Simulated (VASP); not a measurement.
# LaP in VASP 6.6.1, single-point calculation

INCAR

```
ISMEAR = -1
GGA = PE
ALGO = VeryFast
IBRION = -1
LCHARG = .FALSE.
LWAVE = .FALSE.
ISIF = 2
EDIFF = 1E-9
SIGMA = 0.02
NSW = 0
LASPH = .TRUE.
ENCUT = 520
NBANDS = 15
PREC = Accurate
NELM = 120
LREAL = .FALSE.
```

KPOINTS

```
KPOINTS created by Atomic Simulation Environment
0
Gamma
6 6 6
0 0 0
```

POSCAR

```
La P
 1.0000000000000000
     0.0000000000000000    3.1505885351999998    3.5691521178999999
     3.1505885351999998    0.0000000000000000    3.5691521178999999
     3.1505885351999998    3.1505885351999998    0.0000000000000000
 La  P
   1   1
Cartesian
  0.0000000000000000  0.0000000000000000  0.0000000000000000
  1.5752942675999999  1.5752942675999999  1.7845760589499997
```

The recommended PBE PAW datasets give the neutral cell 16 valence electrons.

Command

```
mpirun -np 1 vasp_std
```

Question: How does this run end, and what does it give?

Answer: It didn't converge.

OSZICAR

```
N       E                     dE             d eps       ncg     rms          rms(c)
RMM:   1     0.158982912554E+03    0.15898E+03   -0.37425E+03   450   0.986E+02
RMM:   2     0.699558294076E+02   -0.89027E+02   -0.81203E+02   450   0.185E+02
RMM:   3     0.371867804557E+02   -0.32769E+02   -0.25709E+02   450   0.130E+02
RMM:   4     0.198341018442E+02   -0.17353E+02   -0.94562E+01   450   0.207E+02
RMM:   5     0.576100627360E+01   -0.14073E+02   -0.67749E+01   450   0.969E+01
RMM:   6    -0.967224495804E+00   -0.67282E+01   -0.36055E+01   450   0.858E+01
RMM:   7    -0.485235113814E+01   -0.38851E+01   -0.26831E+01   450   0.624E+01
RMM:   8    -0.720927425859E+01   -0.23569E+01   -0.16291E+01   450   0.574E+01
RMM:   9    -0.113475860383E+02   -0.41383E+01   -0.36756E+01  1560   0.448E+01
RMM:  10    -0.123799204379E+02   -0.10323E+01   -0.97315E+00  1691   0.153E+01
...
RMM: 112    -0.120253921718E+02   -0.52656E-05   -0.18753E-03  1767   0.420E-02    0.335E-02
RMM: 113    -0.120253938384E+02   -0.16666E-05   -0.18761E-03  1766   0.455E-02    0.323E-02
RMM: 114    -0.120253972729E+02   -0.34344E-05   -0.18941E-03  1701   0.404E-02    0.323E-02
RMM: 115    -0.120253999141E+02   -0.26413E-05   -0.19022E-03  1741   0.418E-02    0.323E-02
RMM: 116    -0.120254002919E+02   -0.37774E-06   -0.19100E-03  1757   0.461E-02    0.315E-02
RMM: 117    -0.120254006382E+02   -0.34631E-06   -0.19130E-03  1714   0.408E-02    0.317E-02
RMM: 118    -0.120254016599E+02   -0.10217E-05   -0.19355E-03  1776   0.479E-02    0.317E-02
RMM: 119    -0.120254009266E+02    0.73334E-06   -0.19339E-03  1601   0.397E-02    0.323E-02
RMM: 120    -0.120253994323E+02    0.14943E-05   -0.19439E-03  1614   0.394E-02
   1 F= -.12025399E+02 E0= -.12024892E+02  d E =-.101548E-02
```

Standard output (part)

```
...
WARNING in EDDRMM: call to ZHEGV failed, returncode =   8  4      1
WARNING in EDDRMM: call to ZHEGV failed, returncode =   8  4      2
WARNING in EDDRMM: call to ZHEGV failed, returncode =   8  4      1
WARNING in EDDRMM: call to ZHEGV failed, returncode =   8  4      3
WARNING in EDDRMM: call to ZHEGV failed, returncode =   8  4      3
WARNING in EDDRMM: call to ZHEGV failed, returncode =   8  4      1
WARNING in EDDRMM: call to ZHEGV failed, returncode =   8  4      1
WARNING in EDDRMM: call to ZHEGV failed, returncode =   8  4      1
WARNING in EDDRMM: call to ZHEGV failed, returncode =   8  4      2
WARNING in EDDRMM: call to ZHEGV failed, returncode =   8  4      3
WARNING in EDDRMM: call to ZHEGV failed, returncode =   8  4      1
WARNING in EDDRMM: call to ZHEGV failed, returncode =   8  4      1
WARNING in EDDRMM: call to ZHEGV failed, returncode =   8  4      1
WARNING in EDDRMM: call to ZHEGV failed, returncode =   8  4      1
WARNING in EDDRMM: call to ZHEGV failed, returncode =   8  4      1
WARNING in EDDRMM: call to ZHEGV failed, returncode =   8  4      1
WARNING in EDDRMM: call to ZHEGV failed, returncode =   8  4      1
WARNING in EDDRMM: call to ZHEGV failed, returncode =   8  4      1
WARNING in EDDRMM: call to ZHEGV failed, returncode =   6  3      6
WARNING in EDDRMM: call to ZHEGV failed, returncode =   8  4      8
 num prob WARNING in EDDRMM: call to ZHEGV failed, returncode =   8  4      7
 num prob  num prob RMM: 101    -0.120252767004E+02   -0.15768E-04   -0.18141E-03  1443   0.380E-02    0.312E-02
 num prob  num prob  num prob  num prob  num prob  num prob  num prob  num prob  num prob  num prob  num prob  num prob  num prob  num prob  num prob  num prob  num prob  num prob  num prob  num prob  num prob WARNING in EDDRMM: call to ZHEGV failed, returncode =   8  4      5
 num prob  num prob  num prob  num prob  num prob  num prob  num prob  num prob  num prob  num prob  num prob  num pr
```

Run time: the VASP run behind this (2 atoms in its input) lasted 8.2 min of wall time on one MPI rank of Intel Xeon Platinum 8488C. The host was shared with other jobs.
